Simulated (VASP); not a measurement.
Output of a VASP run:

**OSZICAR**
```
       N       E                     dE             d eps       ncg     rms          rms(c)
DAV:   1     0.823434081714E+00    0.82343E+00   -0.75783E+02  2445   0.448E+02
DAV:   2    -0.173152180873E+01   -0.25550E+01   -0.24251E+01  3380   0.612E+01
DAV:   3    -0.189927293230E+01   -0.16775E+00   -0.16647E+00  3125   0.110E+01
DAV:   4    -0.190438045434E+01   -0.51075E-02   -0.51051E-02  3165   0.183E+00
DAV:   5    -0.190442804235E+01   -0.47588E-04   -0.47588E-04  3190   0.168E-01    0.229E-01
DAV:   6    -0.190330658509E+01    0.11215E-02   -0.29433E-04  3930   0.112E-01    0.130E-01
DAV:   7    -0.190274911485E+01    0.55747E-03   -0.68679E-04  4395   0.166E-01    0.278E-02
DAV:   8    -0.190274966714E+01   -0.55229E-06   -0.98785E-06  2535   0.359E-02    0.137E-03
DAV:   9    -0.190274751612E+01    0.21510E-05   -0.60618E-07  3470   0.110E-02    0.429E-04
DAV:  10    -0.190274661350E+01    0.90262E-06   -0.25964E-08  1475   0.224E-03    0.364E-04
DAV:  11    -0.190274662587E+01   -0.12370E-07   -0.79285E-09  1310   0.112E-03
   1 F= -.19027466E+01 E0= -.19026718E+01  d E =-.224624E-03
```

**OUTCAR**
```
------------------------ aborting loop because EDIFF is reached ----------------------------------------
  FORCE on cell =-STRESS in cart. coord.  units (eV):
  Direction    XX          YY          ZZ          XY          YZ          ZX
  --------------------------------------------------------------------------------------
  Total       -0.0659976     -0.0659976     -0.0299523      0.0000000     -0.0000000      0.0000000
  in kB       -5.0960741     -5.0960741     -2.3128010      0.0000000     -0.0000000      0.0000000
  external PRESSURE =      -4.1683164 kB  Pullay stress =       0.0000000 kB
  volume of cell :       20.75
      direct lattice vectors                 reciprocal lattice vectors
    -1.714096331  1.714096331  1.765519221     0.000000000  0.291698892  0.283202808
     1.714096331 -1.714096331  1.765519221     0.291698892  0.000000000  0.283202808
     1.714096331  1.714096331 -1.765519221     0.291698892  0.291698892  0.000000000
 POSITION                                       TOTAL-FORCE (eV/Angst)
 -----------------------------------------------------------------------------------
      0.00000      0.00000      0.00000        -0.000000      0.000000      0.000000
 -----------------------------------------------------------------------------------
    total drift:                               -0.000000     -0.000000      0.000000
  FREE ENERGIE OF THE ION-ELECTRON SYSTEM (eV)
  ---------------------------------------------------
  free  energy   TOTEN  =        -1.9027466259 eV

  energy  without entropy=       -1.9025220016  energy(sigma->0) =       -1.90267175
```
(Selected blocks of OUTCAR.)

**POSCAR**
```
Li
1
   -1.7140963307     1.7140963307     1.7655192206
    1.7140963307    -1.7140963307     1.7655192206
    1.7140963307     1.7140963307    -1.7655192206
Li
1
Direct
  0.0000000000   0.0000000000   0.0000000000
```

Write an INCAR and KPOINTS that could have produced this output.

Several could match; the one computed here: the input of the run itself, PBE GGA, plane waves, VASP's PBE PAW potentials (set 64).

INCAR:
```
SYSTEM = Li
PREC = Accurate
ENCUT = 600
EDIFF = 1E-7
NELM = 100
ALGO = Normal
LREAL = .FALSE.
LASPH = .TRUE.
ISMEAR = 1
SIGMA = 0.1
GGA = PE
LWAVE = .FALSE.
LCHARG = .FALSE.
ISIF = 2
```

### KPOINTS
```
K-points
0
Gamma
 14 14 14
0 0 0
```

POTCAR, in this order: Li_sv (PBE.64 set). Program: vasp_std.

The compound is Li in the bcc structure. This cell was strained or had an atom moved on purpose.
